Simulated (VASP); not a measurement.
# Ti3Ag5 (I4/mmm) in VASP: relaxation of cell and atoms with PBEsol

Aim: the relaxation of cell and atoms of Ti3Ag5 with PBEsol.

All numbers are computed with VASP 6.6.1; they aren't measurements. Logs are shortened: lines on timing, memory, paths and dates and some standing lists are left out, and cuts for length are marked.

### Step 1. The cell of the first run

It takes space group I4/mmm (No. 139, tetragonal). The conventional cell has a = 5.805 Å, b = 5.805 Å, c = 8.210 Å, α = 90.00°, β = 90.00°, γ = 90.00°. Ag (site symmetry 2/m) has 6 Ag at 2.90 Å and 6 Ti at 2.90 Å within 3.8 Å. Within 3.8 Å of Ag (site symmetry 4/mmm) lie 8 Ag at 2.90 Å and 4 Ti at 2.90 Å. Ti (site symmetry mmm) has 10 Ag at 2.90 Å and 2 Ti at 2.90 Å within 3.8 Å. Within 3.8 Å of Ti (site symmetry 4/mmm) lie 8 Ag at 2.90 Å and 4 Ti at 2.90 Å.

### Step 2. Relaxation of cell and atoms, PBEsol

INCAR reads:

```
SYSTEM = Ti3Ag5
PREC = Accurate
ENCUT = 500
EDIFF = 1E-7
ISMEAR = -1
SIGMA = 0.05
LREAL = .False.
LASPH = .True.
NELM = 120
ALGO = Normal
ISIF = 3
LWAVE = .False.
LCHARG = .False.
GGA = PS
IBRION = 2
NSW = 60
EDIFFG = -0.01
GGA_COMPAT = .False.
NELMIN = 4
```

KPOINTS reads:

```
Automatic mesh
0
Gamma
  5 5 5
  0 0 0
```

POSCAR reads:

```
Ti3Ag5
1.0
    0.0000000000      4.1050000000      4.1050000000
    4.1050000000      0.0000000000      4.1050000000
    4.1050000000      4.1050000000      0.0000000000
Ag Ti
5 3
Direct
    0.0000000000      0.0000000000      0.0000000000
    0.0000000000      0.0000000000      0.5000000000
    0.0000000000      0.5000000000      0.0000000000
    0.5000000000      0.5000000000      0.0000000000
    0.5000000000      0.5000000000      0.5000000000
    0.0000000000      0.5000000000      0.5000000000
    0.5000000000      0.0000000000      0.0000000000
    0.5000000000      0.0000000000      0.5000000000
```

Potentials or basis: VASP PAW PBE potentials, release 64 (Ag, Ti_sv).

Command:

```
> cat potpaw_PBE.64/Ag/POTCAR potpaw_PBE.64/Ti_sv/POTCAR > POTCAR
> mpirun -np 1 vasp_std > vasp.out
```

OUTCAR:

```text
SYSTEM = Ti3Ag5
   PREC = Accurate
   ENCUT = 500
   EDIFF = 1E-7
   ISMEAR = -1
   LREAL = .False.
   LASPH = .True.
   NELM = 120
   ISIF = 3
   GGA = PS
   IBRION = 2
   NSW = 60
   EDIFFG = -0.01
   NELMIN = 4

 ion  position               nearest neighbor table
   1  0.000  0.000  0.000-   2 2.90   3 2.90   7 2.90   2 2.90   6 2.90   8 2.90   3 2.90   4 2.90
                             6 2.90   4 2.90   7 2.90   8 2.90
   2  0.000  0.000  0.500-   1 2.90   6 2.90   8 2.90   1 2.90   3 2.90   7 2.90   3 2.90   5 2.90
                             6 2.90   5 2.90   7 2.90   8 2.90
   3  0.000  0.500  0.000-   1 2.90   4 2.90   6 2.90   2 2.90   5 2.90   6 2.90   1 2.90   2 2.90
                             7 2.90   4 2.90   5 2.90   7 2.90
   4  0.500  0.500  0.000-   3 2.90   5 2.90   7 2.90   5 2.90   6 2.90   8 2.90   1 2.90   7 2.90
                             8 2.90   1 2.90   3 2.90   6 2.90
   5  0.500  0.500  0.500-   4 2.90   6 2.90   8 2.90   3 2.90   4 2.90   7 2.90   2 2.90   7 2.90
                             8 2.90   2 2.90   3 2.90   6 2.90
   6  0.000  0.500  0.500-   2 2.90   3 2.90   5 2.90   1 2.90   3 2.90   4 2.90   1 2.90   2 2.90
                             8 2.90   4 2.90   5 2.90   8 2.90
   7  0.500  0.000  0.000-   1 2.90   4 2.90   8 2.90   2 2.90   5 2.90   8 2.90   3 2.90   4 2.90
                             5 2.90   1 2.90   2 2.90   3 2.90
   8  0.500  0.000  0.500-   2 2.90   5 2.90   7 2.90   1 2.90   4 2.90   7 2.90   4 2.90   5 2.90
                             6 2.90   1 2.90   2 2.90   6 2.90

  LATTYP: Found a face centered cubic cell.
 ALAT       =     8.2100000000

  Lattice vectors:

 A1 = (   0.0000000000,   4.1050000000,   4.1050000000)
 A2 = (   4.1050000000,   0.0000000000,   4.1050000000)
 A3 = (   4.1050000000,   4.1050000000,   0.0000000000)

Analysis of symmetry for initial positions (statically):
=====================================================================
 Subroutine PRICEL returns:
 Original cell was already a primitive cell.

 Routine SETGRP: Setting up the symmetry group for a
 face centered cubic supercell.

 Subroutine GETGRP returns: Found 16 space group operations
 (whereof  4 operations were pure point group operations)
 out of a pool of 48 trial point group operations.

The static configuration has the point symmetry C_2h.
 The point group associated with its full space group is D_4h.

Analysis of symmetry for dynamics (positions and initial velocities):
=====================================================================
 Subroutine PRICEL returns:
 Original cell was already a primitive cell.

[... 116 lines left out ...]
   NSW    =     60    number of steps for IOM
   IBRION =      2    ionic relax: 0-MD 1-quasi-New 2-CG
   NFREE  =      1    steps in history (QN), initial steepest desc. (CG)
   ISIF   =      3    stress and relaxation
   ISYM   =      2    0-nonsym 1-usesym 2-fastsym
   POTIM  = 0.5000    time-step for ionic-motion
   TEBEG  =    0.0;   TEEND  =   0.0 temperature during run
   PSTRESS=    0.0 pullay stress
   NELECT =      91.0000    total number of electrons
   NUPDOWN=      -1.0000    fix difference up-down
   EMIN   =  10.00;   EMAX   =-10.00  energy-range for DOS
   EFERMI =   0.00;   METHOD = LEGACY
   ISMEAR =    -1;   SIGMA  =   0.05  broadening in eV -4-tet -1-fermi 0-gaus
   EFERMI_NEDOS =   21; number of points for ismear=-14 and -15
   IALGO  =     38    algorithm
   IMIX   =      4    mixing-type and parameters
     AMIX     =   0.40;   BMIX     =  1.00
     AMIX_MAG =   1.60;   BMIX_MAG =  1.00
  volume/ion in A,a.u.               =      17.29       116.70
  Fermi-wavevector in a.u.,A,eV,Ry     =   1.423745  2.690487 27.579677  2.027049
  Thomas-Fermi vector in A             =   2.544310
   LORBIT       =      0    0 simple, 1 ext, 2 COOP (PROOUT), +10 PAW based schemes
   GGA     = PS    functional components
   LHFCALC =     F    Hartree Fock is set to
   AEXX    =    0.0000 exact exchange contribution
   IVDW    =     0    specifies the selected vdW correction
   LEPSILON=     F    determine dielectric tensor
   LRPA    =     F    only Hartree local field effects (RPA)
 conjugate gradient relaxation of ions
 non-spin polarized calculation
  energy-cutoff  :      500.00
  volume of cell :      138.35
 maximum number of plane-waves:      3527
 NGX is ok and might be reduce to    42
   NGX = 21   NGY = 21   NGZ = 21

--------------------------------------- Ionic step        1  -------------------------------------------

 number of electron      91.0000011 magnetization

 Free energy of the ion-electron system (eV)
  ---------------------------------------------------
  ext. energy  EPLUGINS =         0.00000000
  ---------------------------------------------------
  free energy    TOTEN  =       -40.45080712 eV

  energy without entropy =      -40.36216412  energy(sigma->0) =      -40.40648562

------------------------ aborting loop because EDIFF is reached ----------------------------------------

  FORCE on cell =-STRESS in cart. coord.  units (eV):
  Direction    XX          YY          ZZ          XY          YZ          ZX
  --------------------------------------------------------------------------------------
  -------------------------------------------------------------------------------------
  Total       -4.4419948     -4.4419948     -3.5914638      0.0000000      0.0000000      0.0000000
  in kB      -51.4421543    -51.4421543    -41.5922678      0.0000000      0.0000000      0.0000000
  external PRESSURE =     -48.1588588 kB  Pullay stress =       0.0000000 kB
[... 107 lines left out ...]
  FREE ENERGIE OF THE ION-ELECTRON SYSTEM (eV)
  ---------------------------------------------------
  free  energy   TOTEN  =       -40.5446407284 eV

  energy  without entropy=      -40.4585916704  energy(sigma->0) =      -40.50161620

[... ionic steps 4 to 7 ...]

--------------------------------------- Ionic step        8  -------------------------------------------

 number of electron      91.0000002 magnetization

------------------------ aborting loop because EDIFF is reached ----------------------------------------
[... 79 lines left out ...]
--------------------------------------- Ionic step       10  -------------------------------------------

 number of electron      91.0000002 magnetization

 Free energy of the ion-electron system (eV)
  ---------------------------------------------------
  ext. energy  EPLUGINS =         0.00000000
  ---------------------------------------------------
  free energy    TOTEN  =       -40.56788676 eV

  energy without entropy =      -40.48514494  energy(sigma->0) =      -40.52651585

 E-fermi :   9.0102     XC(G=0): -12.3457

 val. band max:        9.0066226029   @ k =   0.4000   0.4000   0.0000
 cond. band min:       9.0374524367   @ k =   0.0000  -0.4000   0.4000
 fundamental gap:      0.0308298338
 Fermi energy:         9.0101813321

 k-point     1 :       0.0000    0.0000    0.0000
  band No.  band energies     occupation
      1     -48.0606      2.00000
      2     -48.0555      2.00000
      3     -47.5482      2.00000
      4     -24.5389      2.00000
      5     -24.5389      2.00000
      6     -24.5243      2.00000
[... 1050 lines left out ...]
  FREE ENERGIE OF THE ION-ELECTRON SYSTEM (eV)
  ---------------------------------------------------
  free  energy   TOTEN  =       -40.5678867647 eV

  energy  without entropy=      -40.4851449369  energy(sigma->0) =      -40.52651585

 reached required accuracy - stopping structural energy minimisation
```

CONTCAR:

```text
Ti3Ag5
   1.00000000000000
    -0.0000000000000000    3.9647997507609314    4.2041629600656094
     3.9647997507609309    0.0000000000000000    4.2041629600656094
     3.9647997507609309    3.9647997507609314   -0.0000000000000000
  Ag              Ti
     5     3
Direct
     0.0000000000000000    0.0000000000000000    0.0000000000000000
     0.0000000000000000    0.0000000000000000    0.5000000000000000
     0.0000000000000000    0.5000000000000000    0.0000000000000000
     0.5000000000000000    0.5000000000000000    0.0000000000000000
     0.5000000000000000    0.5000000000000000    0.5000000000000000
     0.0000000000000000    0.5000000000000000    0.5000000000000000
     0.5000000000000000    0.0000000000000000    0.0000000000000000
     0.5000000000000000    0.0000000000000000    0.5000000000000000

  0.00000000E+00  0.00000000E+00  0.00000000E+00
  0.00000000E+00  0.00000000E+00  0.00000000E+00
  0.00000000E+00  0.00000000E+00  0.00000000E+00
  0.00000000E+00  0.00000000E+00  0.00000000E+00
  0.00000000E+00  0.00000000E+00  0.00000000E+00
  0.00000000E+00  0.00000000E+00  0.00000000E+00
  0.00000000E+00  0.00000000E+00  0.00000000E+00
  0.00000000E+00  0.00000000E+00  0.00000000E+00
```

It took 11 min on 1 thread of Intel Xeon 6975P-C (Granite Rapids), shared host; peak memory 0.32 GiB.

What came out:

```yaml
Free_energy: -40.5679 eV
Relaxed_volume: 16.52 Å³/atom
Relaxed_cell: a = 5.779 Å, b = 5.779 Å, c = 5.607 Å, α = 60.98°, β = 60.98°, γ = 58.04°
Space_group_after_relaxing_to_0.1_Å: I4/mmm (No. 139)
Energy_gained_by_relaxing: 14.6 meV/atom
Ionic_steps: 10
Pressure_after_relaxing: 0.0 GPa
Band_gap_on_the_k_mesh: zero (an odd number of electrons rules out a gap without spin polarisation)
```

Step by step:
```tsv
step	energy change (eV)	largest force (eV/Å)	pressure (GPa)	volume (Å³)
1	0.0000	0.0000	-4.82	138.35
2	-0.0384	0.0000	4.42	128.20
3	-0.0938	0.0000	0.04	132.44
4	-0.0938	0.0000	0.15	132.33
5	-0.0980	0.0000	0.15	132.29
6	-0.1084	0.0000	0.16	132.17
7	-0.1166	0.0000	0.30	131.83
8	-0.1168	0.0000	0.27	131.89
9	-0.1142	0.0000	-0.91	133.16
10	-0.1171	0.0000	0.00	132.18
```

Final structure:
```xyz
8
Lattice="0.0000 3.9648 4.2042 3.9648 0.0000 4.2042 3.9648 3.9648 0.0000" Properties=species:S:1:pos:R:3 pbc="T T T"
Ag    0.0000    0.0000    0.0000
Ag    1.9824    1.9824    0.0000
Ag    1.9824    0.0000    2.1021
Ag    1.9824    1.9824    4.2042
Ag    3.9648    3.9648    4.2042
Ti    3.9648    1.9824    2.1021
Ti    0.0000    1.9824    2.1021
Ti    1.9824    3.9648    2.1021
```

Caveat: the PAW data sets were made with another functional, which shifts forces and pressure a little.
